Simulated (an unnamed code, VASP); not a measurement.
**Cd2SO: VASP beside the unnamed code**

The input INCAR:

```
SYSTEM = Cd2SO
PREC = Accurate
ENCUT = 520
EDIFF = 1E-6
ISMEAR = -1
SIGMA = 0.02
LREAL = .False.
LASPH = .True.
NELM = 100
ALGO = Fast
ISIF = 2
LWAVE = .False.
LCHARG = .True.
GGA = PE
LELF = .True.
LVHAR = .True.
NBANDS = 26
```

File KPOINTS:

```
Automatic mesh
0
Gamma
  6 6 4
  0 0 0
```

File POSCAR:

```
Cd2SO
1.0
    3.8592867240      0.0000000000      0.0000000000
   -1.9296433620      3.3422403435      0.0000000000
    0.0000000000      0.0000000000      6.3534433022
O S Cd
1 1 2
Direct
    0.6666666667      0.3333333333      0.0049300252
    0.3333333333      0.6666666667      0.4914436408
    0.6666666667      0.3333333333      0.6613578965
    0.3333333333      0.6666666667      0.0922684375
```

Input for the unnamed code:

```yaml
crystal:
  lattice:
    - [3.859286724, 0.0, 0.0]
    - [-1.929643362, 3.3422403435, 0.0]
    - [0.0, 0.0, 6.3534433022]
  atoms:
    - { symbol: O, position: [0.6666666667, 0.3333333333, 0.0049300252] }
    - { symbol: S, position: [0.3333333333, 0.6666666667, 0.4914436408] }
    - { symbol: Cd, position: [0.6666666667, 0.3333333333, 0.6613578965] }
    - { symbol: Cd, position: [0.3333333333, 0.6666666667, 0.0922684375] }
kpoints:
  mp_grid: { grid: [6, 6, 4] }
hamiltonian:
  xc: pbe
scf:
  occupations: { method: fermi_dirac, width: 0.02 }
  n_extra_bands: 5
  max_iter: 64
output:
  forces: true
  stress: true
  eigenvalues: true
basis:
  ecutrho_ratio: 8
```

Alike in both runs: task single point; functional PBE; k mesh 6 × 6 × 4; occupations fermi-dirac, width 0.02 eV; no spin polarisation.

|  | VASP | unnamed code |
| --- | --- | --- |
| version | VASP 6.6.1 | unnamed code |
| potentials or method | VASP PAW PBE potentials, release 64 (O, S, Cd) | plane waves |
| plane-wave cutoff (eV) | 520 | 420 |
| valence electrons in the cell | 36 | 52 |

VASP gave:

| Item | Value |
| --- | --- |
| pressure (GPa) | 3.0 |
| largest component of the traceless stress (GPa) | 0.23 |
| rms of the force components (eV/Å) | 0.056 |

Task: What did the unnamed code give for the same quantities?

Result: Pressure (GPa): 2.3; largest component of the traceless stress (GPa): 0.09; rms of the force components (eV/Å): 0.035.

Atom by atom the forces differ by 0.022 eV/Å (rms over components). The two sets of potentials don't hold the same shells in valence.

Run times:

|  | VASP | unnamed code |
| --- | --- | --- |
| wall time | not given | 2.8 s |
| run on | 1 core | 4 threads |
| processor | Intel Xeon Platinum 8488C (Sapphire Rapids) | not recorded |
| launch command | `mpirun -np 1 vasp_std > vasp.out` | `dft run input.yaml --threads 4 --pin off --max-ram 3686MiB --backend cpu --events-out ev --progress --plain --runs-dir out` |

Each time is that of a single run on a host shared with other jobs, which can slow it. A time includes anything else that the run computed. The unnamed code was a development build. These times show the scale of the cost.
